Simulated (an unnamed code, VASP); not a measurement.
# Zr2CSO (Zr2COS MXene monolayer): VASP beside the unnamed code, part 2 of 2

Wanted: the spread between two codes on one cell, functional and k mesh. The cell is taken from a series of runs on this material, whose earlier steps may have relaxed, scaled, displaced or heated it; both programs get it as it stands.

VASP 6.6.1 and the unnamed code.

So far: Set-up; the unnamed code: single point, PBE, spin-orbit coupling.

### 3. VASP: single point, PBE, spin-orbit coupling

Level of this step: PBE, spin-orbit coupling; plane waves and PAW (S, Zr_sv, C, O) (VASP).

The same cell, functional, mesh and smearing now go to VASP, with its own data sets.

Lines of VASP's logs that name or quote its potential files are left out.

INCAR

```
SYSTEM = Zr2CSO
PREC = Accurate
ENCUT = 520
EDIFF = 1E-06
NELM = 200
ISMEAR = -1
SIGMA = 0.05
LREAL = .FALSE.
ALGO = Normal
GGA = PE
LNONCOLLINEAR = .TRUE.
MAGMOM = 0 0 0 0 0 0 0 0 0 0 0 0 0 0 0
NBANDS = 52
GGA_COMPAT = .FALSE.
LASPH = .TRUE.
LSORBIT = .TRUE.
LMAXMIX = 4
LORBIT = 11
LWAVE = .FALSE.
LCHARG = .FALSE.
ISIF = 2
LDIPOL = .TRUE.
IDIPOL = 3
DIPOL = 0.5 0.5 0.51
LVHAR = .TRUE.
NELMDL = -8
KPAR = 2
```

POSCAR

```
Zr2CSO
1.0
    3.3616405586      0.0000000000      0.0000000000
   -1.6808202793      2.9112661222      0.0000000000
    0.0000000000      0.0000000000     23.2239885157
S Zr C O
1 2 1 1
Direct
    0.3333333333      0.6666666667      0.3875303329
    0.6666666666      0.3333333334      0.4565851176
    0.3333333333      0.6666666667      0.5741454658
    1.0000000000      0.0000000000      0.5138796611
    0.6666666666      0.3333333334      0.6124696671
```

KPOINTS

```
Automatic mesh
0
Gamma
12 12 1
0 0 0
```

The projector-augmented-wave data sets are S, Zr_sv, C and O (PBE family, release 64).

Started as:

```
$ mpirun -np 2 vasp_ncl
```

Numbers of over 12 decimals in the logs are rounded to 6 here.

The program printed:

```text
[banner, memory and clock lines left out]
running    2 mpi-ranks, on    1 nodes
 distrk:  each k-point on    1 cores,    2 groups
 distr:  one band on    1 cores,    1 groups

 POSCAR found type information on POSCAR S ZrC O
 POSCAR found :  4 types and       5 ions
 LDA part: xc-table for (Slater+PW92), standard interpolation
 POSCAR, INCAR and KPOINTS ok, starting setup
 FFT: planning ... GRIDC
 FFT: planning ... GRID_SOFT
 FFT: planning ... GRID
 WAVECAR not read
 entering main loop
       N       E                     dE             d eps       ncg     rms          rms(c)
DAV:   1     0.404534193648E+03    0.40453E+03   -0.19003E+04  3744   0.130E+03
DAV:   2    -0.350836916388E+01   -0.40804E+03   -0.39610E+03  4148   0.366E+02
DAV:   3    -0.475251187283E+02   -0.44017E+02   -0.43251E+02  4392   0.107E+02
DAV:   4    -0.515258884677E+02   -0.40008E+01   -0.39924E+01  5736   0.297E+01
DAV:   5    -0.517898749254E+02   -0.26399E+00   -0.26395E+00  4904   0.571E+00
DAV:   6    -0.517931989272E+02   -0.33240E-02   -0.33237E-02  4960   0.827E-01
DAV:   7    -0.517933409121E+02   -0.14198E-03   -0.14198E-03  4872   0.154E-01
DAV:   8    -0.517933470927E+02   -0.61806E-05   -0.61806E-05  4944   0.304E-02    0.306E+01
DAV:   9    -0.440525084804E+02    0.77408E+01   -0.40767E+01  3652   0.356E+01    0.131E+01
DAV:  10    -0.439944559550E+02    0.58053E-01   -0.43243E+00  4676   0.139E+01    0.661E+00
DAV:  11    -0.439648850493E+02    0.29571E-01   -0.10646E+00  4400   0.747E+00    0.160E+00
DAV:  12    -0.439001243821E+02    0.64761E-01   -0.26141E-01  4512   0.462E+00    0.801E-01
DAV:  13    -0.438971453083E+02    0.29791E-02   -0.53751E-02  4040   0.138E+00    0.585E-01
DAV:  14    -0.438944549348E+02    0.26904E-02   -0.12265E-02  4224   0.669E-01    0.249E-01
[...]
DAV:  22    -0.438938707840E+02   -0.10086E-03   -0.81022E-06  3656   0.131E-02    0.461E-03
DAV:  23    -0.438939288420E+02   -0.58058E-04   -0.18269E-06  3088   0.619E-03    0.229E-03
DAV:  24    -0.438939690968E+02   -0.40255E-04   -0.10336E-06  2804   0.365E-03    0.162E-03
DAV:  25    -0.438939851363E+02   -0.16039E-04   -0.86912E-07  2788   0.239E-03    0.102E-03
DAV:  26    -0.438939956276E+02   -0.10491E-04   -0.68971E-07  2668   0.248E-03    0.579E-04
DAV:  27    -0.438939989847E+02   -0.33571E-05   -0.13429E-07  2520   0.135E-03    0.472E-04
DAV:  28    -0.438940031869E+02   -0.42022E-05   -0.26623E-07  2516   0.134E-03    0.387E-04
DAV:  29    -0.438940041010E+02   -0.91411E-06   -0.51890E-08  2240   0.788E-04
   1 F= -.43894004E+02 E0= -.43891295E+02  d E =-.541788E-02  mag=    -0.0000    -0.0000    -0.0000
```

OUTCAR, selected parts (step 3):

```text
ion  position               nearest neighbor table
   1  0.333  0.667  0.388-   2 2.52   2 2.52   2 2.52
   2  0.667  0.333  0.457-   4 2.35   4 2.35   4 2.35   1 2.52   1 2.52   1 2.52   3 3.35   3 3.35
                             3 3.35
   3  0.333  0.667  0.574-   5 2.14   5 2.14   5 2.14   4 2.39   4 2.39   4 2.39   2 3.35   2 3.35
                             2 3.35
   4  0.000  0.000  0.514-   2 2.35   2 2.35   2 2.35   3 2.39   3 2.39   3 2.39
   5  0.667  0.333  0.612-   3 2.14   3 2.14   3 2.14

  LATTYP: Found a hexagonal cell.
 ALAT       =     3.3616405586
 C/A-ratio  =     6.9085281757

 Subroutine GETGRP returns: Found  6 space group operations
 (whereof  6 operations were pure point group operations)

The static configuration has the point symmetry C_3v.

 Found     31 irreducible k-points:

   k-points           NKPTS =     31   k-points in BZ     NKDIM =     31   number of bands    NBANDS=     52

   dimension x,y,z NGX =    28 NGY =   28 NGZ =  180
   dimension x,y,z NGXF=    56 NGYF=   56 NGZF=  360

   ENCUT  =  520.0 eV  38.22 Ry    6.18 a.u.   6.25  6.25 43.18*2*pi/ulx,y,z

   NELECT =      40.0000    total number of electrons

 k-points in reciprocal lattice and weights: Automatic mesh
   0.00000000  0.00000000  0.00000000       0.007
   0.08333333  0.00000000  0.00000000       0.021
  -0.08333333 -0.00000000  0.00000000       0.021
   0.16666667  0.00000000  0.00000000       0.021
  -0.16666667 -0.00000000  0.00000000       0.021
   0.25000000  0.00000000  0.00000000       0.021
  -0.25000000 -0.00000000  0.00000000       0.021
   0.33333333  0.00000000  0.00000000       0.021
  -0.33333333 -0.00000000  0.00000000       0.021
[...]
-0.33333333 -0.25000000  0.00000000       0.042
   0.33333333  0.33333333  0.00000000       0.014

 dipolmoment           0.000000      0.000000     -0.076274 electrons x Angstroem

 average (electrostatic) potential at core
       1 -91.6424       2 -84.3353       3 -85.2981       4 -54.7470       5 -76.9700

 E-fermi :  -1.0687

 k-point     1 :       0.0000    0.0000    0.0000
  band No.  band energies     occupation
    ...
     32      -3.1714      1.00000
     33      -3.1695      1.00000
     34      -3.1695      1.00000
     35      -2.1580      1.00000
     36      -2.1580      1.00000
     37      -0.8779      0.02154
     38      -0.8779      0.02154
     39      -0.8185      0.00666
     40      -0.8185      0.00666
     41       0.2379      0.00000
    ...

 k-point     2 :       0.0833    0.0000    0.0000
  band No.  band energies     occupation
    ...
     36      -2.0159      1.00000
     37      -1.4790      0.99973
     38      -1.4349      0.99934
     39      -1.1806      0.90366
     40      -1.1697      0.88293
     41       0.1282      0.00000
     42       0.1528      0.00000
     43       0.5931      0.00000
     44       0.5935      0.00000
     45       0.8113      0.00000
    ...

 k-point     3 :      -0.0833   -0.0000    0.0000
  band No.  band energies     occupation
    ...
     36      -2.0159      1.00000
     37      -1.4790      0.99973
     38      -1.4349      0.99934
     39      -1.1806      0.90366
     40      -1.1697      0.88293
     41       0.1282      0.00000
     42       0.1528      0.00000
     43       0.5931      0.00000
     44       0.5935      0.00000
     45       0.8113      0.00000
    ...

  Total        1.4293843      1.4293843      0.6810874      0.0000000      0.0000000      0.0000000
  in kB       10.0760337     10.0760337      4.8011300      0.0000000      0.0000000      0.0000000
  external PRESSURE =       8.3177325 kB  Pullay stress =       0.0000000 kB

  energy-cutoff  :      520.00
  volume of cell :      227.28
      direct lattice vectors                 reciprocal lattice vectors
     3.361640559  0.000000000  0.000000000     0.297473803  0.171746580  0.000000000
    -1.680820279  2.911266122  0.000000000     0.000000000  0.343493160  0.000000000
     0.000000000  0.000000000 23.223988516     0.000000000  0.000000000  0.043058926

 POSITION                                       TOTAL-FORCE (eV/Angst)
 -----------------------------------------------------------------------------------
     -0.00000      1.94084      9.00000         0.000000     -0.000000     -0.122015
      1.68082      0.97042     10.60373        -0.000000      0.000000     -0.060824
     -0.00000      1.94084     13.33395         0.000000     -0.000000      0.104183
      0.00000      0.00000     11.93434         0.000000     -0.000000      0.014118
      1.68082      0.97042     14.22399        -0.000000      0.000000      0.064537
 -----------------------------------------------------------------------------------
    total drift:                                0.000002     -0.000001     -0.000050

  FREE ENERGIE OF THE ION-ELECTRON SYSTEM (eV)
  ---------------------------------------------------
  free  energy   TOTEN  =       -43.8940041010 eV

  energy  without entropy=      -43.8885862250  energy(sigma->0) =      -43.89129516

 vacuum level on the upper side and lower side of the slab         3.652         5.063

 Spin-Orbit-Coupling matrix elements
 Ion:    1  E_soc:     -0.0023672
 Ion:    2  E_soc:     -0.1378827
 Ion:    3  E_soc:     -0.1353828
 Ion:    4  E_soc:     -0.0000697
 Ion:    5  E_soc:     -0.0003140

 total charge
# of ion       s       p       d       tot
------------------------------------------
    1        1.356   2.404   0.000   3.760
    2        2.181   6.046   1.584   9.811
    3        2.172   6.045   1.478   9.694
    4        0.876   1.489   0.000   2.365
    5        1.569   3.459   0.000   5.028
--------------------------------------------------
tot          8.155  19.442   3.061  30.658

 magnetization (x)
# of ion       s       p       d       tot
------------------------------------------
    1       -0.000   0.000   0.000   0.000
    2        0.000   0.000   0.000   0.000
    3        0.000   0.000   0.000   0.000
    4        0.000   0.000   0.000   0.000
    5       -0.000   0.000   0.000  -0.000
--------------------------------------------------
tot         -0.000   0.000   0.000   0.000

 magnetization (y)
# of ion       s       p       d       tot
------------------------------------------
    1        0.000   0.000   0.000   0.000
    2       -0.000   0.000  -0.000  -0.000
    3       -0.000   0.000   0.000  -0.000
    4        0.000   0.000   0.000   0.000
    5        0.000   0.000   0.000   0.000
--------------------------------------------------
tot         -0.000   0.000  -0.000   0.000

 magnetization (z)
# of ion       s       p       d       tot
------------------------------------------
    1        0.000   0.000   0.000   0.000
    2        0.000   0.000  -0.000  -0.000
    3        0.000   0.000  -0.000  -0.000
    4        0.000  -0.000   0.000  -0.000
    5       -0.000   0.000   0.000  -0.000
--------------------------------------------------
tot          0.000   0.000  -0.000  -0.000

[... 3 further parts left out ...]
```

### 4. Comparison

Known differences besides the potentials themselves: spin-orbit coupling enters by fully relativistic files in the unnamed code and inside the spheres in VASP; the cutoff is 420 eV in the unnamed code and 520 eV in VASP. Total energies have different zeros and are not compared.

Compared:

```tsv
quantity	unnamed code	VASP	difference
work function, lower of the two faces (eV)	4.70	4.72	-0.02
work function, higher of the two faces (eV)	6.14	6.13	+0.01
```

Where the cell holds vacuum, a pressure given here is an average over it and none of the material.

### 5. Results

| Quantity | Value |
| --- | --- |
| difference in work function, lower of the two faces (single point, PBE, spin-orbit coupling) | -0.018 eV |

What this shows: The difference in work function, lower of the two faces is -0.018 eV (single point, PBE, spin-orbit coupling). How closely two codes agree says nothing of how well the functional describes the real material.

[Lines on the potential files, build, host, timing and source positions are cut from VASP's logs without a mark.]

[Logs are printed without paths, hosts, clocks, repeated set-up lines and the standing remarks that a program may print on its own settings, such as how far it seeks lower states.]

[Hosts, paths, dates, database ids (printed as entryN), source tags and the programs' standing remarks are cut or masked in the printed files.]

[VASP runs that did not converge can be left out without a line of their own.]
